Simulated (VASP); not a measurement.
Calculation: PBEsol GGA, VASP's PBE PAW potentials (set 64) (plane waves; VASP).

Input for VASP

File KPOINTS:
```
Automatic
0
G
 10 10 3
```

**POSCAR**
```
GaIn3As4
1
   -0.0000000000     2.9908986051     2.9908986051
    2.9908986051    -0.0000000000     2.9908986051
   11.9875498709    11.9875498709    -0.0239554508
In As Ga
3 4 1
Direct
  0.0093723293   0.0093723293   0.9929707530
  0.0005370458   0.0005370458   0.2495972157
  0.9919238489   0.9919238489   0.5060571133
  0.2532189508   0.2532189508   0.0600857868
  0.2447435197   0.2447435197   0.3164423602
  0.2364381075   0.2364381075   0.5726714194
  0.2634766845   0.2634766845   0.8023924866
  0.0002895135   0.0002895135   0.7497828649
```

### INCAR
```
SYSTEM = GaIn3As4
PREC = Accurate
ENCUT = 400
EDIFF = 1E-7
NELM = 100
ALGO = Normal
LREAL = .FALSE.
LASPH = .TRUE.
ISMEAR = -5
GGA = PS
LMAXMIX = 4
LWAVE = .FALSE.
LCHARG = .TRUE.
LORBIT = 11
NEDOS = 601
ISIF = 2
LEFG = .TRUE.
```

POTCAR, in this order: In_d As Ga_d (PBE.64 set). Program: vasp_std.

Output of the run:

**OSZICAR**
```
       N       E                     dE             d eps       ncg     rms          rms(c)
DAV:   1     0.623906101793E+03    0.62391E+03   -0.27878E+04  6716   0.166E+03
DAV:   2     0.542896060476E+02   -0.56962E+03   -0.55899E+03  6986   0.445E+02
DAV:   3    -0.304978732169E+02   -0.84787E+02   -0.82783E+02  7887   0.184E+02
DAV:   4    -0.352695414994E+02   -0.47717E+01   -0.47450E+01  8161   0.437E+01
DAV:   5    -0.354661723198E+02   -0.19663E+00   -0.19647E+00 10359   0.877E+00    0.859E+00
DAV:   6    -0.345021218410E+02    0.96405E+00   -0.19993E+00  9097   0.160E+01    0.444E+00
DAV:   7    -0.343994361481E+02    0.10269E+00   -0.98820E-01 10274   0.525E+00    0.116E+00
DAV:   8    -0.343889593991E+02    0.10477E-01   -0.13991E-01  9029   0.359E+00    0.599E-01
DAV:   9    -0.343893754186E+02   -0.41602E-03   -0.89901E-03  8529   0.754E-01    0.351E-01
DAV:  10    -0.343894809032E+02   -0.10548E-03   -0.22746E-03  9271   0.479E-01    0.163E-01
DAV:  11    -0.343896569494E+02   -0.17605E-03   -0.61291E-04  7929   0.194E-01    0.338E-02
DAV:  12    -0.343896570416E+02   -0.92214E-07   -0.39127E-05 11723   0.429E-02    0.282E-02
DAV:  13    -0.343896597616E+02   -0.27199E-05   -0.69300E-06  7846   0.119E-02    0.763E-03
DAV:  14    -0.343896604601E+02   -0.69857E-06   -0.10206E-06  9192   0.990E-03    0.352E-03
DAV:  15    -0.343896605063E+02   -0.46159E-07   -0.24342E-07  5449   0.264E-03
   1 F= -.34389661E+02 E0= -.34389661E+02  d E =0.000000E+00
```

OUTCAR:
```
------------------------ aborting loop because EDIFF is reached ----------------------------------------
  FORCE on cell =-STRESS in cart. coord.  units (eV):
  Direction    XX          YY          ZZ          XY          YZ          ZX
  --------------------------------------------------------------------------------------
  Total       -0.0043823     -0.0043823     -0.0043823     -0.0124474      0.0124474      0.0124474
  in kB       -0.0327049     -0.0327049     -0.0327049     -0.0928952      0.0928952      0.0928952
  external PRESSURE =      -0.0327049 kB  Pullay stress =       0.0000000 kB
  volume of cell :      214.68
      direct lattice vectors                 reciprocal lattice vectors
     0.000000000  2.990898605  2.990898605    -0.167006968  0.167340708  0.167006968
     2.990898605  0.000000000  2.990898605     0.167340708 -0.167006968  0.167006968
    11.987549871 11.987549871 -0.023955451     0.041668307  0.041668307 -0.041668307
 POSITION                                       TOTAL-FORCE (eV/Angst)
 -----------------------------------------------------------------------------------
     11.93132     11.93132      0.03228         0.001764      0.001764     -0.001764
      2.99367      2.99367     -0.00277         0.006230      0.006230     -0.006230
      9.03313      9.03313      5.92136         0.004566      0.004566     -0.004566
      1.47763      1.47763      1.51327        -0.007559     -0.007559      0.007559
      4.52537      4.52537      1.45643        -0.002692     -0.002692      0.002692
      7.57209      7.57209      1.40061         0.003518      0.003518     -0.003518
     10.40675     10.40675      1.55684        -0.000339     -0.000339      0.000339
      8.98893      8.98893     -0.01623        -0.005487     -0.005487      0.005487
 -----------------------------------------------------------------------------------
    total drift:                                0.000496      0.000496     -0.000492
  FREE ENERGIE OF THE ION-ELECTRON SYSTEM (eV)
  ---------------------------------------------------
  free  energy   TOTEN  =       -34.3896605063 eV

  energy  without entropy=      -34.3896605063  energy(sigma->0) =      -34.38966051

 total charge

# of ion       s       p       d       tot
------------------------------------------
    1        0.850   0.743   9.888  11.481
    2        0.849   0.741   9.890  11.480
    3        0.850   0.745   9.888  11.483
    4        1.223   1.564   0.023   2.809
    5        1.223   1.564   0.023   2.809
    6        1.222   1.572   0.025   2.818
    7        1.227   1.512   0.023   2.762
    8        0.889   0.706   9.981  11.577
--------------------------------------------------
tot          8.332   9.147  39.740  57.219

 Electric field gradients after diagonalization (V/A^2)
 (convention: |V_zz| > |V_xx| > |V_yy|)
----------------------------------------------------------------------
 ion       V_xx      V_yy      V_zz     asymmetry (V_yy - V_xx)/ V_zz
----------------------------------------------------------------------
   1       1.103     1.095    -2.198       0.004
   2      -2.538    -2.533     5.071       0.001
   3      -4.124    -4.116     8.241       0.001
   4     -10.017   -10.017    20.034       0.000
   5     -10.282   -10.281    20.563       0.000
   6      -5.920    -5.920    11.840       0.000
   7      21.059    21.059   -42.118       0.000
   8       8.359     8.346   -16.705       0.001
```
(Selected blocks of OUTCAR.)

OUTCAR:
```
 val. band max:        4.1425887910   @ k =   0.0000   0.0000   0.0000

 cond. band min:       4.1425888820   @ k =   0.0000   0.0000   0.0000


 Fermi energy:         4.1432266347

 k-point     1 :       0.0000    0.0000    0.0000
  band No.  band energies     occupation
      1     -10.7607      2.00000
      2     -10.7058      2.00000
      3     -10.7058      2.00000
      4     -10.6590      2.00000
      5     -10.6590      2.00000
      6     -10.3106      2.00000
      7     -10.2647      2.00000
      8     -10.2152      2.00000
      9     -10.2101      2.00000
     10     -10.2101      2.00000
     11     -10.1927      2.00000
     12     -10.1927      2.00000
     13     -10.1640      2.00000
     14     -10.1640      2.00000
     15     -10.0924      2.00000
     16     -10.0924      2.00000
     17     -10.0791      2.00000
     18     -10.0791      2.00000
     19     -10.0502      2.00000
     20     -10.0502      2.00000
     21      -7.9157      2.00000
     22      -7.3121      2.00000
     23      -7.2142      2.00000
     24      -6.3800      2.00000
     25      -1.8822      2.00000
     26       0.1483      2.00000
     27       0.3278      2.00000
     28       2.9436      2.00000
     29       2.9436      2.00000
     30       3.4777      2.00000
     31       3.4777      2.00000
     32       3.6360      2.00000
     33       3.6360      2.00000
     34       3.6617      2.00000
     35       4.0261      2.00000
     36       4.1426      2.00000
     37       4.1426      0.00000
     38       4.7146      0.00000
     39       5.3616      0.00000
     40       5.5577      0.00000
     41       7.7971      0.00000
     42       7.7971      0.00000
     43       7.8699      0.00000

 k-point     2 :       0.1000    0.0000    0.0000
  band No.  band energies     occupation
      1     -10.7603      2.00000
      2     -10.7087      2.00000
      3     -10.7040      2.00000
      4     -10.6598      2.00000
      5     -10.6589      2.00000
...
```

The bands touch at Γ, so the run counts as a metal. GaAs and InAs are both semiconductors, and PBEsol underestimates such gaps, so the zero gap shouldn't be taken as the material's own. Unless said otherwise, spin-orbit coupling is left out, though it shifts the bands of the heavy elements here.

The structure was generated: GaIn3As4 was put into an ordered model structure (R3m), which need not be its known phase. It was relaxed first.
